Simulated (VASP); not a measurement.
# H3CSNO in VASP: further runs

Runs on H3CSNO. Level: PBE+D3(BJ). Tasks: single point.

Everything below comes from runs of VASP 6.6.1. Logs are shortened: lines on timing, memory, paths and dates and some standing lists are left out, and cuts for length are marked.

## Step 1: The cell of the first run

The cell holds an amorphous packing of atoms, 28 atoms: a = 7.873 Å, b = 7.873 Å, c = 7.873 Å, α = 90.00°, β = 90.00°, γ = 90.00°.

## Step 2: Single point, PBE+D3(BJ)

File INCAR:

```
  PREC = Accurate
  ENCUT = 520
  EDIFF = 1E-6
  ISMEAR = -1
  SIGMA = 0.05
  LREAL = Auto
  LASPH = True
  NELM = 80
  ALGO = Normal
  ISIF = 2
  LWAVE = False
  LCHARG = False
  GGA = PE
  IVDW = 12
  NBANDS = 68
```

File KPOINTS:

```
Automatic mesh
0
Gamma
  1 1 1
```

File POSCAR:

```
H3CSNO
1.0
    7.8729940000      0.0000000000      0.0000000000
    0.0000000000      7.8729940000      0.0000000000
    0.0000000000      0.0000000000      7.8729940000
N H O C S
4 12 4 4 4
Direct
    0.9968507533      0.7636865975      0.8689451561
    0.8285031082      0.4625432205      0.6218091872
    0.9772521102      0.5079770161      0.2420553096
    0.3471106418      0.0124857202      0.7805162814
    1.0388169990      0.6562687587      0.8132230254
    1.0915669439      0.8522043837      0.8483430827
    1.0208822717      0.7292397276      0.9921892485
    0.7862447247      0.4869049818      0.7431099274
    0.9069865924      0.3537154988      0.6190021230
    0.9066436479      0.5569418699      0.5865240085
    0.8750038422      0.4708246952      0.3133623625
    1.0528904252      0.4027692641      0.2340786745
    1.0492196488      0.5848346893      0.3188621762
    0.3982982840     -0.0893052884      0.7244639079
    0.2584277341      0.0771879161      0.7155981574
    0.4391721879      0.0919345296      0.8166270672
    0.4799952851      0.6119019016      0.5024517992
    0.3087389626      0.7696563722      0.1964436909
    0.7576279113      1.0360099347      0.3224694443
    1.0215681607      0.1937763448      0.9010803260
    0.4414457829      0.4714851809      0.4724124012
    0.4480633416      0.7522170092      0.1423727746
    0.8740639203      0.9742164163      0.3916045154
    0.8758421510      0.2074179150      0.9232574037
    0.3903724555      0.2881622925      0.4199164892
    0.6214916460      0.7178717525      0.0550108383
    1.0348159798      0.8913635651      0.4794999209
    0.6867527144      0.2427539002      0.9747117806
```

Potentials or basis: VASP PAW PBE potentials, release 64 (N, H, O, C, S).

Command:

```bash
> cat potpaw_PBE.64/N/POTCAR potpaw_PBE.64/H/POTCAR potpaw_PBE.64/O/POTCAR potpaw_PBE.64/C/POTCAR potpaw_PBE.64/S/POTCAR > POTCAR
> mpirun -np 1 vasp_gam > vasp.out
```

OUTCAR:

```text
PREC = Accurate
   ENCUT = 520
   EDIFF = 1E-6
   ISMEAR = -1
   LREAL = Auto
   LASPH = True
   NELM = 80
   ISIF = 2
   GGA = PE
   IVDW = 12
 IVDW          = 12

 ion  position               nearest neighbor table
   1  0.997  0.764  0.869-   5 1.01   7 1.03   6 1.03
   2  0.829  0.463  0.622-  10 1.00   8 1.03   9 1.06
   3  0.977  0.508  0.242-  12 1.02  11 1.02  13 1.03
   4  0.347  0.012  0.781-  16 1.00  14 1.00  15 1.00
   5  0.039  0.656  0.813-   1 1.01
   6  0.092  0.852  0.848-   1 1.03
   7  0.021  0.729  0.992-   1 1.03
   8  0.786  0.487  0.743-   2 1.03
   9  0.907  0.354  0.619-   2 1.06
  10  0.907  0.557  0.587-   2 1.00
[... 8 lines left out ...]
  19  0.758  0.036  0.322-  23 1.17
  20  0.022  0.194  0.901-  24 1.17
  21  0.441  0.471  0.472-  17 1.17  25 1.55
  22  0.448  0.752  0.142-  18 1.18  26 1.55
  23  0.874  0.974  0.392-  19 1.17  27 1.58
  24  0.876  0.207  0.923-  20 1.17  28 1.57
  25  0.390  0.288  0.420-  21 1.55
  26  0.621  0.718  0.055-  22 1.55
  27  0.035  0.891  0.479-  23 1.58
  28  0.687  0.243  0.975-  24 1.57

  LATTYP: Found a simple cubic cell.
 ALAT       =     7.8729940000

  Lattice vectors:

 A1 = (   7.8729940000,   0.0000000000,   0.0000000000)
 A2 = (   0.0000000000,   7.8729940000,   0.0000000000)
 A3 = (   0.0000000000,   0.0000000000,   7.8729940000)

Analysis of symmetry for initial positions (statically):
=====================================================================
 Subroutine PRICEL returns:
 Original cell was already a primitive cell.

 Routine SETGRP: Setting up the symmetry group for a
 simple cubic supercell.

 Subroutine GETGRP returns: Found  1 space group operations
 (whereof  1 operations were pure point group operations)
 out of a pool of 48 trial point group operations.

The static configuration has the point symmetry C_1 .

Analysis of symmetry for dynamics (positions and initial velocities):
=====================================================================
 Subroutine PRICEL returns:
 Original cell was already a primitive cell.

 Routine SETGRP: Setting up the symmetry group for a
 simple cubic supercell.

 Subroutine GETGRP returns: Found  1 space group operations
 (whereof  1 operations were pure point group operations)
 out of a pool of 48 trial point group operations.

The dynamic configuration has the point symmetry C_1 .

 Subroutine INISYM returns: Found  1 space group operations
 (whereof  1 operations are pure point group operations),
 and found     1 'primitive' translations

----------------------------------------------------------------------------------------

                                     Primitive cell

  volume of cell :     487.9999

  direct lattice vectors                    reciprocal lattice vectors
     7.872994000  0.000000000  0.000000000     0.127016482  0.000000000  0.000000000
     0.000000000  7.872994000  0.000000000     0.000000000  0.127016482  0.000000000
     0.000000000  0.000000000  7.872994000     0.000000000  0.000000000  0.127016482

  length of vectors
     7.872994000  7.872994000  7.872994000     0.127016482  0.127016482  0.127016482

  position of ions in fractional coordinates (direct lattice)
     0.996850753  0.763686597  0.868945156
     0.828503108  0.462543221  0.621809187
     0.977252110  0.507977016  0.242055310
     0.347110642  0.012485720  0.780516281
     0.038816999  0.656268759  0.813223025
     0.091566944  0.852204384  0.848343083
[... 20 lines left out ...]
     0.034815980  0.891363565  0.479499921
     0.686752714  0.242753900  0.974711781

  ion indices of the primitive-cell ions
   primitive index   ion index
                 1           1
                 2           2
                 3           3
                 4           4
                 5           5
                 6           6
[... 20 lines left out ...]
                27          27
                28          28

----------------------------------------------------------------------------------------

 KPOINTS: Automatic mesh

Automatic generation of k-mesh.
 Grid dimensions read from file:
 generate k-points for:    1    1    1

 Generating k-lattice:

  Cartesian coordinates                     Fractional coordinates (reciprocal lattice)
     0.127016482  0.000000000  0.000000000     1.000000000  0.000000000  0.000000000
     0.000000000  0.127016482  0.000000000     0.000000000  1.000000000  0.000000000
     0.000000000  0.000000000  0.127016482     0.000000000  0.000000000  1.000000000

  Length of vectors
     0.127016482  0.127016482  0.127016482

  Shift w.r.t. Gamma in fractional coordinates (k-lattice)
     0.000000000  0.000000000  0.000000000

 Subroutine IBZKPT returns following result:
 ===========================================

 Found      1 irreducible k-points:

 Following reciprocal coordinates:
            Coordinates               Weight
  0.000000  0.000000  0.000000      1.000000
   k-points           NKPTS =      1   k-points in BZ     NKDIM =      1   number of bands    NBANDS=     68
   number of dos      NEDOS =    301   number of ions     NIONS =     28
   total plane-waves  NPLWV = 216000
   dimension x,y,z NGX =    60 NGY =   60 NGZ =   60
   dimension x,y,z NGXF=   120 NGYF=  120 NGZF=  120
   ions per type =               4  12   4   4   4
   NGX,Y,Z   is equivalent  to a cutoff of  12.67, 12.67, 12.67 a.u.
   NGXF,Y,Z  is equivalent  to a cutoff of  25.34, 25.34, 25.34 a.u.
 SYSTEM =  unknown system
   PREC   = accura    normal or accurate (medium, high low for compatibility)
   ISTART =      0    job   : 0-new  1-cont  2-samecut
   ICHARG =      2    charge: 1-file 2-atom 10-const
   ISPIN  =      1    spin polarized calculation?
   LNONCOLLINEAR =      F non collinear calculations
   LSORBIT =      F    spin-orbit coupling
   LASPH  =      T    aspherical Exc in radial PAW
   ENCUT  =  520.0 eV  38.22 Ry    6.18 a.u.  14.64 14.64 14.64*2*pi/ulx,y,z
   NELM   =     80;   NELMIN=  2; NELMDL= -5     # of ELM steps
   EDIFF  = 0.1E-05   stopping-criterion for ELM
   LREAL  =      T    real-space projection
   EDIFFG = 0.1E-04   stopping-criterion for IOM
   NSW    =      0    number of steps for IOM
   IBRION =     -1    ionic relax: 0-MD 1-quasi-New 2-CG
   NFREE  =      0    steps in history (QN), initial steepest desc. (CG)
   ISIF   =      2    stress and relaxation
   ISYM   =      2    0-nonsym 1-usesym 2-fastsym
   POTIM  = 0.5000    time-step for ionic-motion
   TEBEG  =    0.0;   TEEND  =   0.0 temperature during run
   PSTRESS=    0.0 pullay stress
   NELECT =      96.0000    total number of electrons
   NUPDOWN=      -1.0000    fix difference up-down
   EMIN   =  10.00;   EMAX   =-10.00  energy-range for DOS
   EFERMI =   0.00;   METHOD = LEGACY
   ISMEAR =    -1;   SIGMA  =   0.05  broadening in eV -4-tet -1-fermi 0-gaus
   EFERMI_NEDOS =   21; number of points for ismear=-14 and -15
   IALGO  =     38    algorithm
   IMIX   =      4    mixing-type and parameters
     AMIX     =   0.40;   BMIX     =  1.00
     AMIX_MAG =   1.60;   BMIX_MAG =  1.00
  volume/ion in A,a.u.               =      17.43       117.61
  Fermi-wavevector in a.u.,A,eV,Ry     =   0.952121  1.799247 12.334140  0.906534
  Thomas-Fermi vector in A             =   2.080654
   LORBIT       =      0    0 simple, 1 ext, 2 COOP (PROOUT), +10 PAW based schemes
   GGA     = PE    functional components
   LHFCALC =     F    Hartree Fock is set to
   AEXX    =    0.0000 exact exchange contribution
   IVDW    =    12    specifies the selected vdW correction
   LEPSILON=     F    determine dielectric tensor
   LRPA    =     F    only Hartree local field effects (RPA)
 non-spin polarized calculation
  energy-cutoff  :      520.00
  volume of cell :      488.00
 maximum number of plane-waves:      6603
 NGX is ok and might be reduce to    60
   NGX = 29   NGY = 29   NGZ = 29

 number of electron      96.0000005 magnetization

 Free energy of the ion-electron system (eV)
  ---------------------------------------------------
  ext. energy  EPLUGINS =         0.00000000
  ---------------------------------------------------
  free energy    TOTEN  =      -157.37633216 eV

  energy without entropy =     -157.37633216  energy(sigma->0) =     -157.37633216

 E-fermi :  -0.7309     XC(G=0):  -6.4125

 val. band max:       -2.0218422962   @ k =   0.0000   0.0000   0.0000
 cond. band min:       1.4463843133   @ k =   0.0000   0.0000   0.0000
 fundamental gap:      3.4682266095
 Fermi energy:        -0.7309141205

 k-point     1 :       0.0000    0.0000    0.0000
  band No.  band energies     occupation
      1     -24.8755      2.00000
      2     -24.8185      2.00000
      3     -24.6607      2.00000
      4     -24.1608      2.00000
      5     -17.5563      2.00000
      6     -17.3946      2.00000
[... 52 lines left out ...]
     59       3.7548      0.00000
     60       4.0157      0.00000
 [bands above 60 left out]

------------------------ aborting loop because EDIFF is reached ----------------------------------------

 Edisp (eV)   -1.52848

 E8    (eV) :    -0.4051

  FORCE on cell =-STRESS in cart. coord.  units (eV):
  Direction    XX          YY          ZZ          XY          YZ          ZX
  --------------------------------------------------------------------------------------
  -------------------------------------------------------------------------------------
  Total      -0.77667     1.45970     2.06427     1.58445     0.50682    -0.30553
  in kB      -2.54992     4.79242     6.77731     5.20200     1.66397    -1.00311
  external pressure =        3.01 kB  Pullay stress =        0.00 kB

 VOLUME and BASIS-vectors are now :
 -----------------------------------------------------------------------------
  energy-cutoff  :      520.00
  volume of cell :      488.00
      direct lattice vectors                 reciprocal lattice vectors
     7.872994000  0.000000000  0.000000000     0.127016482  0.000000000  0.000000000
     0.000000000  7.872994000  0.000000000     0.000000000  0.127016482  0.000000000
     0.000000000  0.000000000  7.872994000     0.000000000  0.000000000  0.127016482

 POSITION                                       TOTAL-FORCE (eV/Angst)
 -----------------------------------------------------------------------------------
      7.84820      6.01250      6.84120         0.446302      0.389468      0.740126
      6.52280      3.64160      4.89550         0.353623     -1.518968     -0.043934
      7.69390      3.99930      1.90570         0.415525     -0.129414      0.163272
      2.73280      0.09830      6.14500        -0.512214     -0.161117      1.037916
      0.30561      5.16680      6.40250         0.148553     -0.500905     -0.771991
      0.72091      6.70940      6.67900        -0.166173     -0.096682     -0.088315
[... 20 lines left out ...]
      0.27411      7.01770      3.77510        -0.884780      0.593081     -0.444713
      5.40680      1.91120      7.67390         0.326753     -0.216095     -0.260811
 -----------------------------------------------------------------------------------
    total drift:                               -0.002108      0.027460      0.014649

  FREE ENERGIE OF THE ION-ELECTRON SYSTEM (eV)
  ---------------------------------------------------
  free  energy   TOTEN  =      -158.9048086798 eV

  energy  without entropy=     -158.9048086798  energy(sigma->0) =     -158.90480868
```

It used 130 s of CPU time on 1 thread of AMD EPYC 7R13 Processor (Zen 3) (shared host).

Results:

| Item | Value |
| --- | --- |
| Free energy | -158.9048 eV |
| Pressure | 0.3 GPa |
| Largest force | 1.649 eV/Å |
| Band gap on the k mesh | 3.47 eV |
| Dispersion energy per atom | -0.055 eV |

Forces on the atoms (eV/Å):
```
N    0.446  0.389  0.740
N    0.354 -1.519 -0.044
N    0.416 -0.129  0.163
N   -0.512 -0.161  1.038
H    0.149 -0.501 -0.772
H   -0.166 -0.097 -0.088
H   -0.353  0.129  0.407
H    0.330 -0.189 -0.396
H   -0.946  1.000  0.347
H    0.227  0.752 -0.073
H   -0.045  0.096  0.000
H   -0.052 -0.219 -0.248
H   -0.264  0.205 -0.120
H    0.112 -0.387 -0.707
H   -0.157 -0.076 -0.558
H    0.593  0.422  0.162
O    0.004  0.411  0.366
O    0.666  0.164  0.074
O   -0.175  0.080  0.099
O    0.877 -0.289 -0.476
C    0.056 -0.049 -0.348
C   -1.004 -0.227 -0.330
C    1.049 -0.551  0.394
C   -1.262  0.522  0.925
S   -0.084 -0.286  0.030
S    0.301  0.132  0.122
S   -0.885  0.593 -0.445
S    0.327 -0.216 -0.261
```

Stress tensor (GPa, compression positive):
```
-0.25  0.52 -0.10
 0.52  0.48  0.17
-0.10  0.17  0.68
```

Caveat: the k points lie up to 0.80 Å⁻¹ apart.

(Continued in part 2 of 2.)
